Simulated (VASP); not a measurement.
Write the native input for VASP 6.6.1 that does the following.

* Task: single point
* Functional: r2SCAN
* Potentials or basis: VASP PAW PBE potentials, release 64 (Ru_pv, Cl)
* Cutoff: 520 eV
* k mesh: 6 × 6 × 4
* Occupations: gaussian, width 0.05 eV
* Spin: collinear spin, ferromagnetic start
* Starting moments: [1.0, 0.0, 0.0] μB
* Hubbard terms: Ru d U = 3 eV
* Further INCAR settings: ALGO = Normal; EDIFF = 1e-06; NBANDS = 25

The structure of RuCl2 lies in POSCAR:

```
RuCl2
1.0
    3.1354005500     -1.9220629100      0.0000000000
    3.1354005500      1.9220629100      0.0000000000
   -0.0030868400      0.0000000000      4.4215722700
Ru Cl
1 2
Direct
    0.0000000000      0.0000000000      0.0000000000
    0.6879000000      0.6879000000      0.2889000000
    0.3121000000      0.3121000000      0.7111000000
```

The cell comes from a database or a generator and needn't be the stable form of this composition.

These files were run (other wordings do the same):

INCAR

```
SYSTEM = RuCl2
PREC = Accurate
ENCUT = 520
EDIFF = 1E-6
ISMEAR = 0
SIGMA = 0.05
LREAL = .False.
LASPH = .True.
NELM = 60
ALGO = Normal
ISIF = 2
LWAVE = .False.
LCHARG = .True.
ISPIN = 2
MAGMOM = 1 0 0
LORBIT = 11
LMAXMIX = 4
LDAU = .True.
LDAUTYPE = 2
LDAUL = 2 -1
LDAUU = 3 0
LDAUJ = 0 0
LDAUPRINT = 1
METAGGA = R2SCAN
LMIXTAU = .True.
LELF = .True.
LVHAR = .True.
NBANDS = 25
```

KPOINTS

```
Automatic mesh
0
Gamma
  6 6 4
  0 0 0
```

Potentials or basis: VASP PAW PBE potentials, release 64 (Ru_pv, Cl).

Command:

```console
$ cat potpaw_PBE.64/Ru_pv/POTCAR potpaw_PBE.64/Cl/POTCAR > POTCAR
$ mpirun -np 1 vasp_std > vasp.out
```

It gave:

The pressure is 3.6 GPa and the largest force is 2.383 eV/Å. The band gap on the k mesh is 2.25 eV, indirect (least direct gap 2.35 eV), the net moment is 0.00 μB per cell and the valence electrons inside the program's atomic spheres are Ru 12.38; Cl 5.15.

Caveat: the PAW data sets were made with another functional, which shifts forces and pressure a little.

It took 10 min on 1 thread of Intel(R) Xeon(R) Platinum 8375C CPU @ 2.90GHz (Ice Lake), with other jobs on the host, peak memory 0.26 GiB.
